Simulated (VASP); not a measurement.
Input:

```
Tb
1.0
    1.78002    -3.08309     0.00000
    1.78002     3.08309     0.00000
    0.00000     0.00000     5.56512
Tb
2
Direct
  0.33333   0.66667   0.25000
  0.66667   0.33333   0.75000
```

These are PBEsol GGA, VASP's PBE PAW potentials (set 64) (plane waves; VASP) values and carry that method's errors. Run with 480 eV cut-off, 12×12×6 Γ-centred mesh, first-order Methfessel-Paxton smearing of 0.10 eV, potentials Tb_3.

The 4f electrons are frozen in the core of the lanthanide potential, so 4f levels and their magnetism are missing. Energy and stress use the plane-wave basis of the starting cell.

**Question.** The ions, cell shape and volume at an external pressure of 15.0 GPa are relaxed. Give the cell that the relaxation ends in.

**Answer.** 
```
Tb
1.0
    1.61293    -2.79368     0.00000
    1.61293     2.79368     0.00000
    0.00000     0.00000     5.27142
Tb
2
Cartesian
  1.61293   0.93123   1.31786
  1.61293  -0.93123   3.95357
```
Space group P6_3/mmc (194), at a tolerance of 0.03 Å.

**Question.** How do energy and volume change from the first to the last step?

**Answer.** The energy (σ→0) changes by +268.4 meV/atom and the volume by -22.2 %, in 12 ionic steps.

The compound is Tb in the hcp structure. This run relaxes it under an external pressure of 15 GPa, where real terbium has already left hcp for other close-packed stackings, so the cell is that of a hypothetical compressed hcp phase. Symmetry was kept, so distortions that lower it aren't found.
